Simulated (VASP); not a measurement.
Data:

```xyz
2
Lattice="2.0322 0.0000 0.0000 -1.0161 1.7599 0.0000 0.0000 0.0000 3.2994" Properties=species:S:1:pos:R:3 pbc="T T T"
B      0.0000     1.1733     0.8249
B      1.0161     0.5866     2.4746
```

The numbers are results of PBEsol GGA, VASP's PBE PAW potentials (set 64) (plane waves; VASP), not measurements. Settings: 520 eV cut-off, 18×18×10 Γ-centred mesh, first-order Methfessel-Paxton smearing of 0.10 eV, potentials B.

Energy and stress use the plane-wave basis of the starting cell. Where an axis stretches a lot, that basis becomes much coarser along it, so the final cell and energy are rough until the run is restarted with a fresh basis.

Problem. The ions, cell shape and volume are relaxed. Which structure does the run end with?

Solution. 
```xyz
2
Lattice="1.7081 0.0000 0.0000 -0.8540 1.4792 0.0000 0.0000 0.0000 5.7661" Properties=species:S:1:pos:R:3 pbc="T T T"
B      0.0000     0.9862     1.4415
B      0.8540     0.4931     4.3246
```
Space group P6_3/mmc (194), at a tolerance of 0.03 Å.

Problem. How do energy and volume change from the first to the last step?

Solution. The energy (σ→0) changes by -595.4 meV/atom and the volume by +23.5 %, in 27 ionic steps.

| step | E(σ→0) (eV) | max force (eV/Å) | pressure (GPa) | volume (Å³) |
|---|---|---|---|---|
| 1 | -11.1242 | 0.000 | 0.17 | 11.80 |
| 2 | -11.1514 | 0.000 | -0.10 | 11.81 |
| 3 | -11.2770 | 0.000 | 3.17 | 11.79 |
| 4 | -11.5462 | 0.000 | 21.30 | 11.56 |
| 5 | -11.2666 | 0.000 | 111.08 | 10.51 |
| 6 | -11.5027 | 0.000 | 57.82 | 11.10 |
| 7 | -11.4592 | 0.000 | 66.76 | 10.97 |
| 8 | -11.4196 | 0.000 | 83.74 | 10.75 |
| 9 | -11.3684 | 0.000 | 96.36 | 10.63 |
| 10 | -11.3695 | 0.000 | 96.58 | 10.64 |
| 11 | -11.3723 | 0.000 | 97.29 | 10.64 |
| 12 | -11.3760 | 0.000 | 98.85 | 10.66 |
| 13 | -11.3789 | 0.000 | 101.63 | 10.68 |
| 14 | -11.3855 | 0.000 | 101.15 | 10.69 |
| 15 | -11.4052 | 0.000 | 99.71 | 10.73 |
| 16 | -11.4437 | 0.000 | 96.88 | 10.79 |
| 17 | -11.5176 | 0.000 | 91.42 | 10.93 |
| 18 | -11.6539 | 0.000 | 81.05 | 11.21 |
| 19 | -11.8823 | 0.000 | 61.85 | 11.77 |
| 20 | -12.1775 | 0.000 | 31.59 | 12.93 |
| 21 | -12.2864 | 0.000 | -8.88 | 15.46 |
| 22 | -12.3130 | 0.000 | 0.96 | 14.68 |
| 23 | -12.3130 | 0.000 | 2.18 | 14.59 |
| 24 | -12.3138 | 0.000 | 1.77 | 14.59 |
| 25 | -12.3150 | 0.000 | 0.53 | 14.57 |
| 26 | -12.3151 | 0.000 | 0.21 | 14.57 |
| 27 | -12.3151 | 0.000 | 0.17 | 14.57 |

The structure was generated: B was put into the hcp type (P6_3/mmc), which need not be its known phase. This run relaxes it, and it ends as widely spaced flat triangular layers, no longer close-packed, though the space group is the same. As c grows from 3.30 to 5.77 Å, the energy change and final cell carry a large basis error. Symmetry was kept, so distortions that lower it aren't found.
